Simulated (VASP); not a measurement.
Calculation: PBE GGA, VASP's PBE PAW potentials (set 64) (plane waves; VASP).

VASP ran on this input.

**KPOINTS**
```
Automatic mesh
0
Gamma
8 8 5
0 0 0
```

**POSCAR**
```
MnSb
1.0
  2.1063000000  -3.6482190000   0.0000000000
  2.1063000000   3.6482190000   0.0000000000
  0.0000000000   0.0000000000   5.9058000000
Mn Sb
2 2
Cart
  0.0000000000   0.0000000000   2.9529000000
  0.0000000000   0.0000000000   0.0000000000
  2.1063000000   1.2160754321   1.4764500000
  2.1063000000  -1.2160754321   4.4293500000
```

INCAR:
```
ENCUT = 500
LCHARG = .False.
LASPH = .True.   # aspherical one-centre terms
GGA = PE   # PBE
LMAXMIX = 4
ALGO = Normal
ISMEAR = 1   # Methfessel-Paxton
MAGMOM = 2*3.6 2*0.0
EDIFF = 1E-6
LREAL = .False.   # projection in real space or not
NELM = 100   # most electronic steps
SYSTEM = MnSb
LWAVE = .False.
LORBIT = 10
SIGMA = 0.1
ISPIN = 2   # spin-polarised
PREC = Accurate
ISIF = 2   # forces and stress, cell fixed
```

POTCAR, in this order: Mn_pv Sb (PBE.64 set). Program: vasp_std.

The run wrote:

**OUTCAR**
```
 ion  position               nearest neighbor table
   1  0.000  0.000  0.500-   3 2.85   4 2.85   4 2.85   3 2.85   4 2.85   3 2.85   2 2.95   2 2.95
  LATTYP: Found a hexagonal cell.
 ALAT       =     4.2126003326
 C/A-ratio  =     1.4019369353
 Subroutine PRICEL returns:
 Original cell was already a primitive cell.
 Subroutine GETGRP returns: Found 24 space group operations
The static configuration has the point symmetry D_3d.
 The point group associated with its full space group is D_6h.
The dynamic configuration has the point symmetry D_3d.
The overall configuration has the point symmetry D_3d.
 Subroutine INISYM returns: Found 24 space group operations
 Subroutine IBZKPT returns following result:
 Found     30 irreducible k-points:

 Following reciprocal coordinates:
            Coordinates               Weight
  0.000000  0.000000  0.000000      1.000000
  0.125000 -0.000000  0.000000      6.000000
  0.250000 -0.000000  0.000000      6.000000
  0.375000  0.000000  0.000000      6.000000
  0.500000 -0.000000  0.000000      3.000000
  0.125000  0.125000  0.000000      6.000000
  0.250000  0.125000  0.000000     12.000000
...
```

### OSZICAR
```
       N       E                     dE             d eps       ncg     rms          rms(c)
DAV:   1     0.293105211958E+03    0.29311E+03   -0.18644E+04  3584   0.131E+03
DAV:   2    -0.113879380852E+02   -0.30449E+03   -0.29358E+03  3202   0.363E+02
DAV:   3    -0.277295940648E+02   -0.16342E+02   -0.15807E+02  3778   0.899E+01
DAV:   4    -0.281255121121E+02   -0.39592E+00   -0.39412E+00  3546   0.132E+01
DAV:   5    -0.281329405663E+02   -0.74285E-02   -0.74268E-02  3570   0.223E+00    0.141E+01
DAV:   6    -0.297770026612E+02   -0.16441E+01   -0.34354E+01  3356   0.561E+01    0.223E+01
DAV:   7    -0.260375787502E+02    0.37394E+01   -0.13480E+01  3244   0.397E+01    0.626E+00
DAV:   8    -0.261908187730E+02   -0.15324E+00   -0.78796E-01  3280   0.486E+00    0.305E+00
DAV:   9    -0.261875294431E+02    0.32893E-02   -0.20999E-01  3410   0.375E+00    0.158E+00
DAV:  10    -0.261928329670E+02   -0.53035E-02   -0.21261E-02  3298   0.928E-01    0.992E-01
DAV:  11    -0.261956584740E+02   -0.28255E-02   -0.37688E-03  3620   0.536E-01    0.480E-01
DAV:  12    -0.261963720099E+02   -0.71354E-03   -0.22963E-03  3564   0.410E-01    0.151E-01
DAV:  13    -0.261963700535E+02    0.19564E-05   -0.31994E-04  3442   0.129E-01    0.113E-01
DAV:  14    -0.261964048958E+02   -0.34842E-04   -0.14626E-04  3488   0.103E-01    0.408E-02
DAV:  15    -0.261964065470E+02   -0.16512E-05   -0.83974E-06  3194   0.236E-02    0.150E-02
DAV:  16    -0.261964065926E+02   -0.45604E-07   -0.11404E-06  1800   0.920E-03
   1 F= -.26196407E+02 E0= -.26196258E+02  d E =-.445677E-03  mag=     7.0759
```

### OUTCAR
```
------------------------ aborting loop because EDIFF is reached ----------------------------------------
  FORCE on cell =-STRESS in cart. coord.  units (eV):
  Direction    XX          YY          ZZ          XY          YZ          ZX
  --------------------------------------------------------------------------------------
  Total       -2.6337891     -2.6337896     -3.3062322      0.0000000     -0.0000000     -0.0000000
  in kB      -46.4923727    -46.4923825    -58.3625248      0.0000000     -0.0000000     -0.0000000
  external PRESSURE =     -50.4490933 kB  Pullay stress =       0.0000000 kB
  volume of cell :       90.76
      direct lattice vectors                 reciprocal lattice vectors
     2.106300000 -3.648219000  0.000000000     0.237383089 -0.137053176  0.000000000
     2.106300000  3.648219000  0.000000000     0.237383089  0.137053176  0.000000000
     0.000000000  0.000000000  5.905800000     0.000000000  0.000000000  0.169325070
 POSITION                                       TOTAL-FORCE (eV/Angst)
 -----------------------------------------------------------------------------------
      0.00000      0.00000      2.95290        -0.000000      0.000000     -0.000000
      0.00000      0.00000      0.00000         0.000000      0.000000     -0.000000
      2.10630      1.21608      1.47645        -0.000000      0.000000      0.000000
      2.10630     -1.21608      4.42935        -0.000000      0.000000      0.000000
 -----------------------------------------------------------------------------------
    total drift:                                0.000000     -0.000000      0.000000
  FREE ENERGIE OF THE ION-ELECTRON SYSTEM (eV)
  ---------------------------------------------------
  free  energy   TOTEN  =       -26.1964065926 eV

  energy  without entropy=      -26.1959609153  energy(sigma->0) =      -26.19625803

 total charge

# of ion       s       p       d       tot
------------------------------------------
    1        0.266   6.191   4.999  11.456
    2        0.266   6.191   4.999  11.456
    3        1.149   1.243   0.034   2.427
    4        1.149   1.243   0.034   2.427
--------------------------------------------------
tot          2.830  14.869  10.066  27.766

 magnetization (x)

# of ion       s       p       d       tot
------------------------------------------
    1        0.040   0.026   3.505   3.572
    2        0.040   0.026   3.505   3.572
    3        0.016  -0.150   0.006  -0.128
    4        0.016  -0.150   0.006  -0.128
--------------------------------------------------
tot          0.113  -0.248   7.021   6.886
```
(Selected blocks of OUTCAR.)

The moments were started parallel, and other spin orders were not tried in this run.

The compound is MnSb in the NiAs type structure. The cell was not relaxed at this level. The run is one of a series of settings (ENCUT = 500 against the base run), some of them coarse on purpose.
